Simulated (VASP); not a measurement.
Here is the system:

```xyz
2
Lattice="2.8300 0.0000 0.0000 0.0000 2.8300 0.0000 0.0000 0.0000 4.0700" Properties=species:S:1:pos:R:3 pbc="T T T"
Ti     0.1200     0.0500     0.0000
Al     1.4150     1.4150     2.0350
```

Computed with PBE GGA, VASP's PBE PAW potentials (set 64) (plane waves; VASP 6.6.1). Numerical set-up: 400 eV cut-off, 10×10×7 Γ-centred mesh, first-order Methfessel-Paxton smearing of 0.10 eV, potentials Ti_sv Al.

Problem. The ions are relaxed. Give the cell that the relaxation ends in.

Solution. 
```xyz
2
Lattice="2.8300 0.0000 0.0000 0.0000 2.8300 0.0000 0.0000 0.0000 4.0700" Properties=species:S:1:pos:R:3 pbc="T T T"
Ti     0.0600     0.0245     0.0000
Al     1.4750     1.4405     2.0350
```
Space group P4/mmm (123), at a tolerance of 0.03 Å.

Problem. How much energy does the relaxation gain?

Solution. The energy (σ→0) changes by -18.5 meV/atom, in 3 ionic steps.

The compound is TiAl in the L1_0 structure. In the starting cell atoms are displaced from their ideal sites. This run relaxes the ions in a fixed cell. Symmetry was kept, so distortions that lower it aren't found. The electron count is odd and the run is not spin-polarised, which forces a metal.
